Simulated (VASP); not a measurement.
These are PBEsol GGA, VASP's PBE PAW potentials (set 64) (plane waves; VASP) values and carry that method's errors.

The input files of a VASP run:

### INCAR
```
ALGO  =  Normal   ! blocked Davidson
NEDOS  =  1001   ! DOS grid
ENCUT  =  520   ! plane-wave cut-off (eV)
LASPH  =  .True.   ! aspherical one-centre terms
SYSTEM  =  GaN
LMAXMIX  =  4
PREC  =  Accurate
SIGMA  =  0.01   ! width (eV)
NELM  =  100   ! most electronic steps
NBANDS  =  66
ISMEAR  =  0   ! Gaussian
GGA  =  PS
LCHARG  =  .False.
LWAVE  =  .False.
CSHIFT  =  0.1
LREAL  =  .False.   ! projection in real space or not
EDIFF  =  1E-7
LOPTICS  =  .True.
```

POSCAR:
```
GaN
1.0
  1.5912219442  -2.7560772156   0.0000000000
  1.5912219442   2.7560772156   0.0000000000
  0.0000000000   0.0000000000   5.1801024123
Ga N
2 2
Direct
  0.6666670000   0.3333330000   0.5000334008
  0.3333330000   0.6666670000   0.0000334008
  0.6666670000   0.3333330000   0.8769665992
  0.3333330000   0.6666670000   0.3769665992
```

### KPOINTS
```
K-points
0
G
  14 14 8
```

POTCAR, in this order: Ga_d N (PBE.64 set). Program: vasp_std.

The resulting files:

OUTCAR:
```
 ion  position               nearest neighbor table
   1  0.667  0.333  0.500-   4 1.94   4 1.94   4 1.94   3 1.95
   2  0.333  0.667  0.000-   3 1.94   3 1.94   3 1.94   4 1.95
   3  0.667  0.333  0.877-   2 1.94   2 1.94   2 1.94   1 1.95
   4  0.333  0.667  0.377-   1 1.94   1 1.94   1 1.94   2 1.95
  LATTYP: Found a hexagonal cell.
 ALAT       =     3.1824438556
 C/A-ratio  =     1.6277121129
 Subroutine PRICEL returns:
 Original cell was already a primitive cell.
 Subroutine GETGRP returns: Found 12 space group operations
The static configuration has the point symmetry C_3v.
 The point group associated with its full space group is C_6v.
The dynamic configuration has the point symmetry C_3v.
 Subroutine INISYM returns: Found 12 space group operations
 Subroutine IBZKPT returns following result:
 Found    120 irreducible k-points:

 Following reciprocal coordinates:
            Coordinates               Weight
  0.000000  0.000000  0.000000      1.000000
  0.071429  0.000000  0.000000      6.000000
  0.142857  0.000000  0.000000      6.000000
  0.214286  0.000000  0.000000      6.000000
  0.285714  0.000000  0.000000      6.000000
  0.357143  0.000000  0.000000      6.000000
  0.428571  0.000000  0.000000      6.000000
  0.500000 -0.000000  0.000000      3.000000
  0.071429  0.071429  0.000000      6.000000
  0.142857  0.071429  0.000000     12.000000
  0.214286  0.071429  0.000000     12.000000
  0.285714  0.071429  0.000000     12.000000
  0.357143  0.071429  0.000000     12.000000
  0.428571  0.071429  0.000000     12.000000
  0.142857  0.142857  0.000000      6.000000
  0.214286  0.142857  0.000000     12.000000
  0.285714  0.142857  0.000000     12.000000
  0.357143  0.142857  0.000000     12.000000
  0.428571  0.142857  0.000000      6.000000
  0.214286  0.214286  0.000000      6.000000
...
```

### OSZICAR
```
       N       E                     dE             d eps       ncg     rms          rms(c)
DAV:   1     0.312994906802E+03    0.31299E+03   -0.11428E+04 23398   0.101E+03
DAV:   2     0.116746234324E+02   -0.30132E+03   -0.25432E+03 15912   0.290E+02
DAV:   3    -0.288849751095E+02   -0.40560E+02   -0.39532E+02 18504   0.751E+01
DAV:   4    -0.299103410656E+02   -0.10254E+01   -0.10236E+01 18640   0.121E+01
DAV:   5    -0.299175489100E+02   -0.72078E-02   -0.72070E-02 18528   0.991E-01    0.102E+01
DAV:   6    -0.263511642493E+02    0.35664E+01   -0.19932E+00 26230   0.192E+01    0.348E+00
DAV:   7    -0.263134018089E+02    0.37762E-01   -0.36804E-01 17830   0.253E+00    0.250E+00
DAV:   8    -0.262750769005E+02    0.38325E-01   -0.70930E-02 20362   0.993E-01    0.113E+00
DAV:   9    -0.262684266662E+02    0.66502E-02   -0.39284E-03 20168   0.412E-01    0.342E-01
DAV:  10    -0.262686223774E+02   -0.19571E-03   -0.11141E-03 18608   0.998E-02    0.126E-01
DAV:  11    -0.262686088319E+02    0.13545E-04   -0.16966E-05 18900   0.503E-02    0.362E-02
DAV:  12    -0.262686073940E+02    0.14379E-05   -0.36170E-06 19422   0.926E-03    0.572E-03
DAV:  13    -0.262686071954E+02    0.19854E-06   -0.31854E-07 18156   0.213E-03    0.182E-03
DAV:  14    -0.262686072231E+02   -0.27700E-07   -0.32063E-08 11070   0.831E-04
   1 F= -.26268607E+02 E0= -.26268607E+02  d E =-.576557E-35
 imaginary and real dielectric function
```

File OUTCAR:
```
------------------------ aborting loop because EDIFF is reached ----------------------------------------
  FORCE on cell =-STRESS in cart. coord.  units (eV):
  Direction    XX          YY          ZZ          XY          YZ          ZX
  --------------------------------------------------------------------------------------
  Total       -0.0216871     -0.0216871      0.0460697      0.0000000      0.0000000      0.0000000
  in kB       -0.7647545     -0.7647544      1.6245593      0.0000000      0.0000000      0.0000000
  external PRESSURE =       0.0316835 kB  Pullay stress =       0.0000000 kB
  volume of cell :       45.43
      direct lattice vectors                 reciprocal lattice vectors
     1.591221944 -2.756077216  0.000000000     0.314223922 -0.181417268  0.000000000
     1.591221944  2.756077216  0.000000000     0.314223922  0.181417268  0.000000000
     0.000000000  0.000000000  5.180102412     0.000000000  0.000000000  0.193046376
  FREE ENERGIE OF THE ION-ELECTRON SYSTEM (eV)
  ---------------------------------------------------
  free  energy   TOTEN  =       -26.2686072231 eV

  energy  without entropy=      -26.2686072231  energy(sigma->0) =      -26.26860722

 plasma frequency squared (from intraband transitions) (eV^2)
  --------------------------------------------------------------------------------------
       0.000       0.000       0.000
       0.000       0.000       0.000
       0.000       0.000       0.000

 plasma frequency squared (from interband transitions, int dw w eps(2)(w)) (eV^2)
  --------------------------------------------------------------------------------------
     565.700       0.000       0.000       0.000      -0.000       0.000
      -0.000      -0.000     565.700       0.000       0.000      -0.000
      -0.000      -0.000       0.000       0.000     563.746       0.000
```
(Selected blocks of OUTCAR.)

File OUTCAR:
```
 val. band max:        5.2453839090   @ k =   0.0000   0.0000   0.0000

 cond. band min:       7.1513433947   @ k =   0.0000   0.0000   0.0000


 Fermi energy:         5.3286197463

 k-point     1 :       0.0000    0.0000    0.0000
  band No.  band energies     occupation
      1     -10.7788      2.00000
      2      -9.8059      2.00000
      3      -8.1567      2.00000
      4      -8.1417      2.00000
      5      -8.1417      2.00000
      6      -8.0787      2.00000
      7      -8.0787      2.00000
      8      -7.8800      2.00000
      9      -7.8800      2.00000
     10      -7.7784      2.00000
     11      -7.7784      2.00000
     12      -6.5393      2.00000
     13      -1.9115      2.00000
     14       4.1930      2.00000
     15       4.1931      2.00000
     16       5.2099      2.00000
     17       5.2454      2.00000
     18       5.2454      2.00000
     19       7.1513      0.00000
     20       9.4548      0.00000
     21      14.3778      0.00000
     22      15.0658      0.00000
     23      15.0658      0.00000
     24      15.9111      0.00000
     25      16.9031      0.00000
     26      16.9032      0.00000
     27      19.6781      0.00000
     28      20.8765      0.00000
     29      20.8766      0.00000
     30      23.0707      0.00000
     31      23.0707      0.00000
     32      23.2929      0.00000
     33      23.3971      0.00000
     34      26.7893      0.00000
     35      29.6821      0.00000
     36      29.6821      0.00000
     37      31.9984      0.00000
     38      33.6883      0.00000
     39      33.6883      0.00000
     40      34.0634      0.00000
     41      34.0635      0.00000
     42      34.3956      0.00000
     43      38.0295      0.00000
     44      38.0296      0.00000
     45      39.6193      0.00000
     46      41.7627      0.00000
     47      41.7627      0.00000
     48      43.4815      0.00000
     49      44.7325      0.00000
     50      44.7325      0.00000
     51      47.6007      0.00000
...
```

The dielectric response may not be converged in the k-mesh; for small gaps it tends to come out too large.

The compound is GaN in the wurtzite structure. It was relaxed first.
